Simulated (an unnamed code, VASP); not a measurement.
# Cross-check of SnSe between VASP and the unnamed code, part 2 of 2

Wanted: the spread between two codes on one cell, functional and k mesh. The cell is generated by rule, not measured, and may not be a known phase. The cell is taken from a series of runs on this material, whose earlier steps may have relaxed or scaled it; both programs get it as it stands.

VASP 6.6.1 and the unnamed code.

So far. Step 3 (unnamed code: single point, PBEsol): The run ends at a pressure of -0.36 GPa, with forces up to 0.13 eV/Å.

## (5) VASP: single point, PBEsol

Level of this step: PBEsol; plane waves and PAW (Sn_d, Se); invented cell (VASP).

With cell and atoms fixed, the geometry can't cause a difference; cores, projectors, grids and the points listed under the comparison can.

INCAR

```
SYSTEM = SnSe
PREC = Accurate
ENCUT = 500
EDIFF = 1E-06
NELM = 120
ISMEAR = 0
SIGMA = 0.02
LREAL = .FALSE.
ALGO = Normal
GGA = PS
NBANDS = 49
LORBIT = 11
LWAVE = .FALSE.
LCHARG = .FALSE.
ISIF = 2
LASPH = .TRUE.
GGA_COMPAT = .FALSE.
EFERMI = MIDGAP
KPAR = 2
```

POSCAR

```
SnSe
1.0
   -5.0227379364      0.0000000000      0.0000000000
    0.0000000000      0.0000000000     -5.9930844307
    0.0000000000     -8.6996372990      0.0000000000
Sn Se
4 4
Direct
    0.4472672558      0.0566756714      0.1666666667
    0.0527327442      0.0566756714      0.6666666667
    0.9472672558      0.5566756714      0.3333333333
    0.5527327442      0.5566756714      0.8333333333
    0.4104074300      0.5683243286      0.1666666667
    0.0895925700      0.5683243286      0.6666666667
    0.9104074300      0.0683243286      0.3333333333
    0.5895925700      0.0683243286      0.8333333333
```

KPOINTS

```
Automatic mesh
0
Gamma
6 6 4
0 0 0
```

Potentials, in the order of the species: Sn_d and Se (PBE family, release 64).

Command:

```console
mpirun -np 2 vasp_std
```

Numbers of over 12 decimals in the logs are rounded to 6 here.

The log of the run:

```text
[banner, memory and clock lines left out]
running    2 mpi-ranks, on    1 nodes
[...]
[... a notice as in an earlier step ...]

 LDA part: xc-table for (Slater+PW92), standard interpolation
 POSCAR, INCAR and KPOINTS ok, starting setup
[...]
entering main loop
       N       E                     dE             d eps       ncg     rms          rms(c)
DAV:   1     0.835869730647E+03    0.83587E+03   -0.35833E+04  4921   0.190E+03
DAV:   2     0.109021226649E+03   -0.72685E+03   -0.70631E+03  4728   0.541E+02
DAV:   3    -0.257148160550E+02   -0.13474E+03   -0.12876E+03  5618   0.197E+02
DAV:   4    -0.352676329598E+02   -0.95528E+01   -0.93443E+01  5553   0.521E+01
[...]
DAV:  12    -0.346972287686E+02   -0.13620E-04   -0.33566E-05  5116   0.253E-02    0.778E-03
DAV:  13    -0.346972344868E+02   -0.57182E-05   -0.87631E-06  4546   0.114E-02    0.209E-03
DAV:  14    -0.346972350244E+02   -0.53760E-06   -0.99402E-07  3753   0.636E-03
   1 F= -.34697235E+02 E0= -.34697235E+02  d E =-.175650E-48
```

Parts of OUTCAR (step 5):

```text
  Total       -0.9278679     -1.2891024     -0.6563571      0.0000000      0.0000000      0.0000000
  in kB       -5.6768141     -7.8868927     -4.0156766      0.0000000      0.0000000      0.0000000
  external PRESSURE =      -5.8597945 kB  Pullay stress =       0.0000000 kB

 POSITION                                       TOTAL-FORCE (eV/Angst)
 -----------------------------------------------------------------------------------
     -2.24651     -1.44994     -0.33966         0.147798      0.201886     -0.008805
     -0.26486     -5.79976     -0.33966        -0.147798      0.201886     -0.008805
     -4.75788     -2.89988     -3.33620         0.147798     -0.201886     -0.008805
     -2.77623     -7.24970     -3.33620        -0.147798     -0.201886     -0.008805
     -2.06137     -1.44994     -3.40602        -0.154192      0.214064      0.008805
     -0.45000     -5.79976     -3.40602         0.154192      0.214064      0.008805
     -4.57274     -2.89988     -0.40947        -0.154192     -0.214064      0.008805
     -2.96137     -7.24970     -0.40947         0.154192     -0.214064      0.008805
 -----------------------------------------------------------------------------------
    total drift:                                0.000000     -0.000003      0.000599

  FREE ENERGIE OF THE ION-ELECTRON SYSTEM (eV)
  ---------------------------------------------------
  free  energy   TOTEN  =       -34.6972350244 eV

  energy  without entropy=      -34.6972350244  energy(sigma->0) =      -34.69723502

[... 2 parts as in an earlier step ...]

[... 1 further part left out ...]
[key lines of the parts left out:]
E-fermi :   4.2826
```

The run ends at a pressure of -0.59 GPa, with forces up to 0.26 eV/Å.

## (6) the unnamed code: single point, PBEsol

The same cell, functional, mesh and smearing now go to the unnamed code, which takes its cutoff from its data sets.

The cell is taken from a series of runs on this material, whose earlier steps may have relaxed or scaled it; both programs get it as it stands.

input.yaml

```yaml
crystal:
  lattice:
    - [-5.0227379364, 0.0, 0.0]
    - [0.0, 0.0, -5.9930844307]
    - [0.0, -8.699637299, 0.0]
  atoms:
    - { symbol: Sn, position: [0.4472672558, 0.0566756714, 0.1666666667] }
    - { symbol: Sn, position: [0.0527327442, 0.0566756714, 0.6666666667] }
    - { symbol: Sn, position: [0.9472672558, 0.5566756714, 0.3333333333] }
    - { symbol: Sn, position: [0.5527327442, 0.5566756714, 0.8333333333] }
    - { symbol: Se, position: [0.41040743, 0.5683243286, 0.1666666667] }
    - { symbol: Se, position: [0.08959257, 0.5683243286, 0.6666666667] }
    - { symbol: Se, position: [0.91040743, 0.0683243286, 0.3333333333] }
    - { symbol: Se, position: [0.58959257, 0.0683243286, 0.8333333333] }
kpoints:
  mp_grid: { grid: [6, 6, 4] }
hamiltonian:
  xc: pbesol
scf:
  occupations: { method: gaussian, width: 0.02 }
output:
  forces: true
  stress: true
  eigenvalues: true
```

Command:

```console
dft run input.yaml --threads 4 --pin off --max-ram 7168MiB --backend cpu --events-out ev --progress --plain --runs-dir out
```

The log of the run:

```text
[...]
Crystal: 8 atoms, lattice volume = 261.874 Å³
Basis set: ecut = 420 eV, 5149 PW (Γ), exchange–correlation on 72×90×120 points (8 copies of the dense FFT grid, shifted against one another)
Bands: 72, of which v1, the nominal top of the filled ones, is band 60 counted from 1 (59 counted from 0)
Symmetry: 4 space group operations
[...]
k-points: 48 of 144 (time reversal used)
[...]
k-point 0: bands = [... 56 lower, 4.4677, 4.4898, 4.6989, 5.8234, 7.7530, 7.7561, 8.8580, 8.9356, ... 5 higher]
  k-point 1: bands = [... 56 lower, 4.3922, 4.4213, 5.0093, 5.7430, 7.6995, 7.9438, 8.8817, 9.0021, ... 5 higher]
  k-point 2: bands = [... 56 lower, 4.3560, 4.3560, 5.4675, 5.4675, 7.8708, 7.8708, 8.9305, 8.9305, ... 5 higher]
  k-point 47: bands = [... 56 lower, 6.1722, 6.1722, 6.2151, 6.2151, 7.6995, 7.6995, 7.8126, 7.8126, ... 5 higher]
[key lines of the parts left out:]
SCF converged after 7 iterations
Free energy (F): -45498.205812 eV
Fermi energy:    7.185882 eV
P = ⅓ Tr σ = -0.6111 GPa (-6.111 kbar)
```

Wall time 39 s (4 threads of Arm Neoverse N1, shared host).

The run ends at a pressure of -0.61 GPa, with forces up to 0.26 eV/Å.

## (7) Comparison

Both answers:

| quantity | unnamed code | VASP | difference |
| --- | --- | --- | --- |
| pressure (GPa) | -0.61 | -0.59 | -0.03 |
| gap on the k mesh (eV) | 0.414 | 0.410 | +0.004 |

Forces (eV/Å; atoms numbered as in POSCAR):

| atom | unnamed code x, y, z | VASP x, y, z |
| --- | --- | --- |
| Sn1 | 0.141, 0.198, -0.006 | 0.148, 0.202, -0.009 |
| Sn2 | -0.141, 0.198, -0.006 | -0.148, 0.202, -0.009 |
| Sn3 | 0.141, -0.198, -0.006 | 0.148, -0.202, -0.009 |
| Sn4 | -0.141, -0.198, -0.006 | -0.148, -0.202, -0.009 |
| Se5 | -0.148, 0.210, 0.006 | -0.154, 0.214, 0.009 |
| Se6 | 0.148, 0.210, 0.006 | 0.154, 0.214, 0.009 |
| Se7 | -0.148, -0.210, 0.006 | -0.154, -0.214, 0.009 |
| Se8 | 0.148, -0.210, 0.006 | 0.154, -0.214, 0.009 |

The forces differ by 4.7 meV/Å r.m.s., which is 3.2 % of the r.m.s. force of 0.15 eV/Å (both taken over all components).

## (8) VASP: single point, PBEsol

With cell and atoms fixed, the geometry can't cause a difference; cores, projectors, grids and the points listed under the comparison can.

INCAR is that of step 5.

POSCAR

```
SnSe
1.0
   -5.0227379364      0.0000000000      0.0000000000
    0.0000000000      0.0000000000     -5.9930844307
    0.0000000000     -8.6996372990      0.0000000000
Sn Se
4 4
Direct
    0.4296896744      0.0566756714      0.1666666667
    0.0703103256      0.0566756714      0.6666666667
    0.9296896744      0.5566756714      0.3333333333
    0.5703103256      0.5566756714      0.8333333333
    0.3805432400      0.5683243286      0.1666666667
    0.1194567600      0.5683243286      0.6666666667
    0.8805432400      0.0683243286      0.3333333333
    0.6194567600      0.0683243286      0.8333333333
```

KPOINTS is that of step 5.

Command:

```console
mpirun -np 2 vasp_std
```

The log of the run:

```text
[... set-up lines as in an earlier step ...]
 entering main loop
       N       E                     dE             d eps       ncg     rms          rms(c)
DAV:   1     0.834444575001E+03    0.83444E+03   -0.35846E+04  4928   0.190E+03
DAV:   2     0.108921347038E+03   -0.72552E+03   -0.70499E+03  4712   0.542E+02
DAV:   3    -0.255574095675E+02   -0.13448E+03   -0.12810E+03  5641   0.197E+02
DAV:   4    -0.352499176383E+02   -0.96925E+01   -0.95142E+01  5665   0.526E+01
[...]
DAV:  12    -0.346247842210E+02   -0.78699E-05   -0.29267E-05  5238   0.254E-02    0.710E-03
DAV:  13    -0.346247887748E+02   -0.45538E-05   -0.70593E-06  4518   0.117E-02    0.208E-03
DAV:  14    -0.346247892715E+02   -0.49665E-06   -0.89307E-07  3635   0.622E-03
   1 F= -.34624789E+02 E0= -.34624789E+02  d E =-.510220E-40
```

Hardware: 2 MPI ranks of AMD EPYC 9R45 (Zen 5), shared host.

From OUTCAR (step 8):

```text
  Total       -1.3823338     -1.7135874     -1.0508695      0.0000000      0.0000000      0.0000000
  in kB       -8.4572945    -10.4839460     -6.4293536      0.0000000      0.0000000      0.0000000
  external PRESSURE =      -8.4568647 kB  Pullay stress =       0.0000000 kB

 POSITION                                       TOTAL-FORCE (eV/Angst)
 -----------------------------------------------------------------------------------
     -2.15822     -1.44994     -0.33966         0.252745      0.318277     -0.009972
     -0.35315     -5.79976     -0.33966        -0.252745      0.318277     -0.009972
     -4.66959     -2.89988     -3.33620         0.252745     -0.318277     -0.009972
     -2.86452     -7.24970     -3.33620        -0.252745     -0.318277     -0.009972
     -1.91137     -1.44994     -3.40602        -0.327696      0.328290      0.009972
     -0.60000     -5.79976     -3.40602         0.327696      0.328290      0.009972
     -4.42274     -2.89988     -0.40947        -0.327696     -0.328290      0.009972
     -3.11137     -7.24970     -0.40947         0.327696     -0.328290      0.009972
 -----------------------------------------------------------------------------------
    total drift:                                0.000000     -0.000003      0.000837

  FREE ENERGIE OF THE ION-ELECTRON SYSTEM (eV)
  ---------------------------------------------------
  free  energy   TOTEN  =       -34.6247892715 eV

  energy  without entropy=      -34.6247892715  energy(sigma->0) =      -34.62478927

[... 2 parts as in an earlier step ...]

[... 1 further part left out ...]
[key lines of the parts left out:]
E-fermi :   4.1270
```

The run ends at a pressure of -0.85 GPa, with forces up to 0.46 eV/Å.

## (9) the unnamed code: single point, PBEsol

The same cell, functional, mesh and smearing now go to the unnamed code, which takes its cutoff from its data sets.

The cell is taken from a series of runs on this material, whose earlier steps may have relaxed or scaled it; both programs get it as it stands.

input.yaml

```yaml
crystal:
  lattice:
    - [-5.0227379364, 0.0, 0.0]
    - [0.0, 0.0, -5.9930844307]
    - [0.0, -8.699637299, 0.0]
  atoms:
    - { symbol: Sn, position: [0.4296896744, 0.0566756714, 0.1666666667] }
    - { symbol: Sn, position: [0.0703103256, 0.0566756714, 0.6666666667] }
    - { symbol: Sn, position: [0.9296896744, 0.5566756714, 0.3333333333] }
    - { symbol: Sn, position: [0.5703103256, 0.5566756714, 0.8333333333] }
    - { symbol: Se, position: [0.38054324, 0.5683243286, 0.1666666667] }
    - { symbol: Se, position: [0.11945676, 0.5683243286, 0.6666666667] }
    - { symbol: Se, position: [0.88054324, 0.0683243286, 0.3333333333] }
    - { symbol: Se, position: [0.61945676, 0.0683243286, 0.8333333333] }
kpoints:
  mp_grid: { grid: [6, 6, 4] }
hamiltonian:
  xc: pbesol
scf:
  occupations: { method: gaussian, width: 0.02 }
output:
  forces: true
  stress: true
  eigenvalues: true
```

Command:

```console
dft run input.yaml --threads 4 --pin off --max-ram 7168MiB --backend cpu --events-out ev --progress --plain --runs-dir out
```

The log of the run:

```text
[...]
Crystal: 8 atoms, lattice volume = 261.874 Å³
Basis set: ecut = 420 eV, 5149 PW (Γ), exchange–correlation on 72×90×120 points (8 copies of the dense FFT grid, shifted against one another)
Bands: 72, of which v1, the nominal top of the filled ones, is band 60 counted from 1 (59 counted from 0)
Symmetry: 4 space group operations
[...]
k-points: 48 of 144 (time reversal used)
[...]
k-point 0: bands = [... 56 lower, 4.4419, 4.5353, 4.8418, 5.6460, 7.6465, 7.6625, 8.5768, 8.5955, ... 5 higher]
  k-point 1: bands = [... 56 lower, 4.4030, 4.4494, 5.0991, 5.6029, 7.6541, 7.8326, 8.7291, 8.8208, ... 5 higher]
  k-point 2: bands = [... 56 lower, 4.3852, 4.3852, 5.4298, 5.4298, 7.8798, 7.8798, 8.8943, 8.8943, ... 5 higher]
  k-point 47: bands = [... 56 lower, 6.1390, 6.1390, 6.1919, 6.1919, 7.6897, 7.6897, 7.8348, 7.8348, ... 5 higher]
[key lines of the parts left out:]
SCF converged after 7 iterations
Free energy (F): -45498.134800 eV
Fermi energy:    7.029673 eV
P = ⅓ Tr σ = -0.8718 GPa (-8.718 kbar)
```

Wall time 39 s (4 threads of Arm Neoverse N1, shared host).

The run ends at a pressure of -0.87 GPa, with forces up to 0.45 eV/Å.

## (10) Side by side

Compared:

| quantity | unnamed code | VASP | difference |
| --- | --- | --- | --- |
| pressure (GPa) | -0.87 | -0.85 | -0.03 |
| gap on the k mesh (eV) | 0.375 | 0.370 | +0.006 |

Forces (eV/Å; atoms numbered as in POSCAR):

| atom | unnamed code x, y, z | VASP x, y, z |
| --- | --- | --- |
| Sn1 | 0.243, 0.312, -0.007 | 0.253, 0.318, -0.010 |
| Sn2 | -0.243, 0.312, -0.007 | -0.253, 0.318, -0.010 |
| Sn3 | 0.243, -0.312, -0.007 | 0.253, -0.318, -0.010 |
| Sn4 | -0.243, -0.312, -0.007 | -0.253, -0.318, -0.010 |
| Se5 | -0.320, 0.322, 0.007 | -0.328, 0.328, 0.010 |
| Se6 | 0.320, 0.322, 0.007 | 0.328, 0.328, 0.010 |
| Se7 | -0.320, -0.322, 0.007 | -0.328, -0.328, 0.010 |
| Se8 | 0.320, -0.322, 0.007 | 0.328, -0.328, 0.010 |

The forces differ by 6.5 meV/Å r.m.s., which is 2.6 % of the r.m.s. force of 0.25 eV/Å (both taken over all components).

## (11) Results

- r.m.s. force difference (single point, PBEsol): 3.7 meV/Å
- r.m.s. force difference (single point, PBEsol): 4.7 meV/Å
- r.m.s. force difference (single point, PBEsol): 2.6 % of the r.m.s. force

**Reading.** The r.m.s. force difference is 2.6 % of the r.m.s. force (single point, PBEsol), within the 3 % picked in this series as the mark of a large difference. Differences of this kind measure data sets and numerical settings, not the functional's error against experiment.

[Lines on the potential files, build, host, timing and source positions are cut from VASP's logs without a mark.]

[Logs are printed without paths, hosts, clocks, repeated set-up lines and the standing remarks that a program may print on its own settings, such as how far it seeks lower states.]

[Hosts, paths, dates, database ids (printed as entryN), source tags and the programs' standing remarks are cut or masked in the printed files.]
